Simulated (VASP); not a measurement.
# LuP (Fm-3m) in VASP: notebook

Runs on LuP. Level: PBEsol. Tasks: single point.

Everything below comes from runs of VASP 6.6.1. Logs are shortened: lines on timing, memory, paths and dates and some standing lists are left out, and cuts for length are marked.

## (1) The cell of the first run

It takes space group Fm-3m (No. 225, cubic). Conventional cell: a = 5.375 Å, b = 5.375 Å, c = 5.375 Å, α = 90.00°, β = 90.00°, γ = 90.00°. Within 3.5 Å of Lu (site symmetry m-3m) lie 6 P at 2.69 Å. P (site symmetry m-3m) has 6 Lu at 2.69 Å within 3.5 Å.

## (2) Single point, PBEsol (19.41 Å³/atom)

INCAR reads:

```
  PREC = Accurate
  ENCUT = 520
  EDIFF = 1E-6
  ISMEAR = 0
  SIGMA = 0.05
  LREAL = False
  LASPH = True
  NELM = 80
  ALGO = Normal
  ISIF = 2
  LWAVE = False
  LCHARG = False
  GGA = PS
  NBANDS = 22
```

KPOINTS reads:

```
regular mesh
0
Gamma
  10 10 10
```

POSCAR reads:

```
LuP
1.0
    0.0000000000      2.6874284767      2.6874284767
    2.6874284767      0.0000000000      2.6874284767
    2.6874284767      2.6874284767      0.0000000000
Lu P
1 1
Direct
    0.5000000000      0.5000000000      0.5000000000
    0.0000000000      0.0000000000      0.0000000000
```

Potentials or basis: VASP PAW PBE potentials, release 64 (Lu, P).

Started as:

```sh
> cat potpaw_PBE.64/Lu/POTCAR potpaw_PBE.64/P/POTCAR > POTCAR
> mpirun -np 1 vasp_std > vasp.out
```

OUTCAR:

```text
PREC = Accurate
   ENCUT = 520
   EDIFF = 1E-6
   ISMEAR = 0
   LREAL = False
   LASPH = True
   NELM = 80
   ISIF = 2
   GGA = PS

 ion  position               nearest neighbor table
   1  0.500  0.500  0.500-   2 2.69   2 2.69   2 2.69   2 2.69   2 2.69   2 2.69
   2  0.000  0.000  0.000-   1 2.69   1 2.69   1 2.69   1 2.69   1 2.69   1 2.69

  LATTYP: Found a face centered cubic cell.
 ALAT       =     5.3748569534

  Lattice vectors:

 A1 = (   0.0000000000,   2.6874284767,   2.6874284767)
 A2 = (   2.6874284767,   0.0000000000,   2.6874284767)
 A3 = (   2.6874284767,   2.6874284767,   0.0000000000)

Analysis of symmetry for initial positions (statically):
=====================================================================
 Subroutine PRICEL returns:
 Original cell was already a primitive cell.

 Routine SETGRP: Setting up the symmetry group for a
 face centered cubic supercell.

 Subroutine GETGRP returns: Found 48 space group operations
 (whereof 48 operations were pure point group operations)
 out of a pool of 48 trial point group operations.

The static configuration has the point symmetry O_h .

Analysis of symmetry for dynamics (positions and initial velocities):
=====================================================================
 Subroutine PRICEL returns:
 Original cell was already a primitive cell.

 Routine SETGRP: Setting up the symmetry group for a
 face centered cubic supercell.

 Subroutine GETGRP returns: Found 48 space group operations
 (whereof 48 operations were pure point group operations)
 out of a pool of 48 trial point group operations.

The dynamic configuration has the point symmetry O_h .

 Subroutine INISYM returns: Found 48 space group operations
 (whereof 48 operations are pure point group operations),
 and found     1 'primitive' translations

----------------------------------------------------------------------------------------

                                     Primitive cell

  volume of cell :      38.8187

  direct lattice vectors                    reciprocal lattice vectors
     0.000000000  2.687428477  2.687428477    -0.186051463  0.186051463  0.186051463
     2.687428477  0.000000000  2.687428477     0.186051463 -0.186051463  0.186051463
[... 79 lines left out ...]
   ISPIN  =      1    spin polarized calculation?
   LNONCOLLINEAR =      F non collinear calculations
   LSORBIT =      F    spin-orbit coupling
   LASPH  =      T    aspherical Exc in radial PAW
   ENCUT  =  520.0 eV  38.22 Ry    6.18 a.u.   7.07  7.07  7.07*2*pi/ulx,y,z
   NELM   =     80;   NELMIN=  2; NELMDL= -5     # of ELM steps
   EDIFF  = 0.1E-05   stopping-criterion for ELM
   LREAL  =      F    real-space projection
   EDIFFG = 0.1E-04   stopping-criterion for IOM
   NSW    =      0    number of steps for IOM
   IBRION =     -1    ionic relax: 0-MD 1-quasi-New 2-CG
   NFREE  =      0    steps in history (QN), initial steepest desc. (CG)
   ISIF   =      2    stress and relaxation
   ISYM   =      2    0-nonsym 1-usesym 2-fastsym
   POTIM  = 0.5000    time-step for ionic-motion
   TEBEG  =    0.0;   TEEND  =   0.0 temperature during run
   PSTRESS=    0.0 pullay stress
   NELECT =      30.0000    total number of electrons
   NUPDOWN=      -1.0000    fix difference up-down
   EMIN   =  10.00;   EMAX   =-10.00  energy-range for DOS
   EFERMI =   0.00;   METHOD = LEGACY
   ISMEAR =     0;   SIGMA  =   0.05  broadening in eV -4-tet -1-fermi 0-gaus
   EFERMI_NEDOS =   21; number of points for ismear=-14 and -15
   IALGO  =     38    algorithm
   IMIX   =      4    mixing-type and parameters
     AMIX     =   0.40;   BMIX     =  1.00
     AMIX_MAG =   1.60;   BMIX_MAG =  1.00
  volume/ion in A,a.u.               =      19.41       130.98
  Fermi-wavevector in a.u.,A,eV,Ry     =   1.502340  2.839012 30.708711  2.257027
  Thomas-Fermi vector in A             =   2.613594
   LORBIT       =      0    0 simple, 1 ext, 2 COOP (PROOUT), +10 PAW based schemes
   GGA     = PS    functional components
   LHFCALC =     F    Hartree Fock is set to
   AEXX    =    0.0000 exact exchange contribution
   IVDW    =     0    specifies the selected vdW correction
   LEPSILON=     F    determine dielectric tensor
   LRPA    =     F    only Hartree local field effects (RPA)
 non-spin polarized calculation
 Gauss-broadening in eV      SIGMA  =   0.05
  energy-cutoff  :      520.00
  volume of cell :       38.82
 maximum number of plane-waves:      1056
   NGX = 15   NGY = 15   NGZ = 15

 number of electron      30.0000006 magnetization

 Free energy of the ion-electron system (eV)
  ---------------------------------------------------
  ext. energy  EPLUGINS =         0.00000000
  ---------------------------------------------------
  free energy    TOTEN  =       -13.88568066 eV

  energy without entropy =      -13.88466467  energy(sigma->0) =      -13.88517267

 E-fermi :   4.5998     XC(G=0): -11.5054

 val. band max:        4.5920336516   @ k =   0.1000   0.0000   0.0000
 cond. band min:       4.6211187478   @ k =   0.5000   0.4000   0.0000
 fundamental gap:      0.0290850962
 Fermi energy:         4.5997949759

 k-point     1 :       0.0000    0.0000    0.0000
  band No.  band energies     occupation
      1     -50.8268      2.00000
      2     -21.4623      2.00000
      3     -21.4623      2.00000
      4     -21.4623      2.00000
      5      -6.8719      2.00000
      6       0.2391      2.00000
[... 589 lines left out ...]
     21      12.1067      0.00000
     22      15.2449      0.00000

 [... further k-points ...]

------------------------ aborting loop because EDIFF is reached ----------------------------------------

  FORCE on cell =-STRESS in cart. coord.  units (eV):
  Direction    XX          YY          ZZ          XY          YZ          ZX
  --------------------------------------------------------------------------------------
  -------------------------------------------------------------------------------------
  Total        1.0823792      1.0823792      1.0823792      0.0000000      0.0000000     -0.0000000
  in kB       44.6734277     44.6734277     44.6734277      0.0000000      0.0000000     -0.0000000
  external PRESSURE =      44.6734277 kB  Pullay stress =       0.0000000 kB

 VOLUME and BASIS-vectors are now :
 -----------------------------------------------------------------------------
  energy-cutoff  :      520.00
  volume of cell :       38.82
      direct lattice vectors                 reciprocal lattice vectors
     0.000000000  2.687428477  2.687428477    -0.186051463  0.186051463  0.186051463
     2.687428477  0.000000000  2.687428477     0.186051463 -0.186051463  0.186051463
     2.687428477  2.687428477  0.000000000     0.186051463  0.186051463 -0.186051463

 POSITION                                       TOTAL-FORCE (eV/Angst)
 -----------------------------------------------------------------------------------
      2.68743      2.68743      2.68743         0.000000     -0.000000     -0.000000
      0.00000      0.00000      0.00000        -0.000000      0.000000      0.000000
 -----------------------------------------------------------------------------------
    total drift:                                0.000000      0.000000      0.000000

  FREE ENERGIE OF THE ION-ELECTRON SYSTEM (eV)
  ---------------------------------------------------
  free  energy   TOTEN  =       -13.8856806593 eV

  energy  without entropy=      -13.8846646708  energy(sigma->0) =      -13.88517267
```

Run time: 32 s. Hardware: 1 thread of Intel Xeon Platinum 8259CL at 2.50GHz (Skylake/Cascade Lake), shared host; peak memory 0.19 GiB.

Results:

* Free energy: -13.8857 eV
* Pressure: 4.5 GPa
* Band gap on the k mesh: zero (bands 15 and 16 overlap by 1.45 eV)

Levels at points of the mesh, in eV from the Fermi level:
| k point | band 11 | band 12 | band 13 | band 14 | band 15 | band 16 | band 17 | band 18 | band 19 | band 20 |
| --- | --- | --- | --- | --- | --- | --- | --- | --- | --- | --- |
| (0.00, 0.00, 0.00) | -4.22 | -4.22 | 0.74 | 0.74 | 0.74 | 1.46 | 1.46 | 1.46 | 2.41 | 2.41 |
| (0.50, 0.00, 0.00) | -4.24 | -4.21 | -4.20 | -2.35 | -2.35 | 4.17 | 4.98 | 4.98 | 5.09 | 7.60 |
| (0.50, 0.50, 0.00) | -4.24 | -4.23 | -3.24 | -0.92 | -0.70 | -0.70 | 3.63 | 3.84 | 6.08 | 6.08 |

Caveat: the cell stands under pressure; the PAW data sets were made with another functional, which shifts forces and pressure a little; spin-orbit coupling is left out, which moves the levels of the heavy elements.

## (3) Single point, PBEsol (19.81 Å³/atom)

This run uses another cell than the first one, of 19.81 Å³/atom.

INCAR reads:

```
SYSTEM = LuP
ALGO = Normal ; EDIFF = 1E-6
ENCUT = 520 ; GGA = PS
ISIF = 2 ; ISMEAR = 0
LASPH = .TRUE. ; LCHARG = .TRUE.
LELF = .TRUE. ; LREAL = .FALSE.
LVHAR = .TRUE. ; LWAVE = .FALSE.
NBANDS = 22 ; NELM = 100
PREC = Accurate ; SIGMA = 0.05
```

KPOINTS reads:

```
k-points
0
G
  10 10 10
  0 0 0
```

POSCAR reads:

```
LuP
1.0
    0.0000000000      2.7059630519      2.7059630519
    2.7059630519      0.0000000000      2.7059630519
    2.7059630519      2.7059630519      0.0000000000
Lu P
1 1
Direct
    0.5000000000      0.5000000000      0.5000000000
    0.0000000000      0.0000000000      0.0000000000
```

Potentials or basis: VASP PAW PBE potentials, release 64 (Lu, P).

Started as:

```sh
> cat potpaw_PBE.64/Lu/POTCAR potpaw_PBE.64/P/POTCAR > POTCAR
> mpirun -np 1 vasp_std > vasp.out
```

Wall time 38 s (1 thread of Intel Xeon Platinum 8259CL at 2.50GHz (Skylake/Cascade Lake), shared host); peak memory 0.19 GiB.

Results (log left out):

```yaml
Free_energy: -13.9032 eV
Pressure: 2.3 GPa
Band_gap_on_the_k_mesh: zero (bands 15 and 16 overlap by 1.42 eV)
```

Levels at points of the mesh, in eV from the Fermi level:
```
           k point  band 11  band 12  band 13  band 14  band 15  band 16  band 17  band 18  band 19  band 20
(0.00, 0.00, 0.00)    -4.27    -4.27     0.69     0.69     0.69     1.47     1.47     1.47     2.40     2.40
(0.50, 0.00, 0.00)    -4.29    -4.27    -4.26    -2.30    -2.30     4.11     4.90     4.90     4.99     7.51
(0.50, 0.50, 0.00)    -4.30    -4.29    -3.23    -0.85    -0.73    -0.73     3.51     3.79     5.96     5.96
```

Caveat: the PAW data sets were made with another functional, which shifts forces and pressure a little; spin-orbit coupling is left out, which moves the levels of the heavy elements.

## (4) Single point, PBEsol (20.22 Å³/atom)

This run uses another cell than the first one, of 20.22 Å³/atom.

INCAR reads:

```
SYSTEM = LuP
ALGO = Normal
EDIFF = 1E-6
ENCUT = 520
GGA = PS
ISIF = 2
ISMEAR = 0
LASPH = .True.
LCHARG = .True.
LELF = .True.
LREAL = .False.
LVHAR = .True.
LWAVE = .False.
NBANDS = 22
NELM = 80
PREC = Accurate
SIGMA = 0.05
```

KPOINTS reads:

```
k-points
0
Gamma
  10 10 10
  0 0 0
```

POSCAR reads:

```
LuP
1.0
    0.0000000000      2.7242471407      2.7242471407
    2.7242471407      0.0000000000      2.7242471407
    2.7242471407      2.7242471407      0.0000000000
Lu P
1 1
Direct
    0.5000000000      0.5000000000      0.5000000000
    0.0000000000      0.0000000000      0.0000000000
```

Started as:

```sh
> cat potpaw_PBE.64/Lu/POTCAR potpaw_PBE.64/P/POTCAR > POTCAR
> mpirun -np 1 vasp_std > vasp.out
```

Wall time 51 s (1 thread of Intel Xeon Platinum 8259CL at 2.50GHz (Skylake/Cascade Lake), shared host); peak memory 0.2 GiB.

Results (log left out):

* Free energy: -13.9101 eV
* Pressure: 0.3 GPa
* Band gap on the k mesh: zero (bands 15 and 16 overlap by 1.40 eV)

Levels at points of the mesh, in eV from the Fermi level:
```
           k point  band 12  band 13  band 14  band 15  band 16  band 17  band 18  band 19
(0.00, 0.00, 0.00)    -4.33     0.64     0.64     0.64     1.49     1.49     1.49     2.39
(0.50, 0.00, 0.00)    -4.32    -4.31    -2.26    -2.26     4.05     4.82     4.82     4.90
(0.50, 0.50, 0.00)    -4.34    -3.22    -0.79    -0.76    -0.76     3.40     3.75     5.86
```

Caveat: the PAW data sets were made with another functional, which shifts forces and pressure a little; spin-orbit coupling is left out, which moves the levels of the heavy elements.

(Continued in part 2 of 2.)

The gap in the log of VASP goes by the Fermi energy; the results here count the filled bands.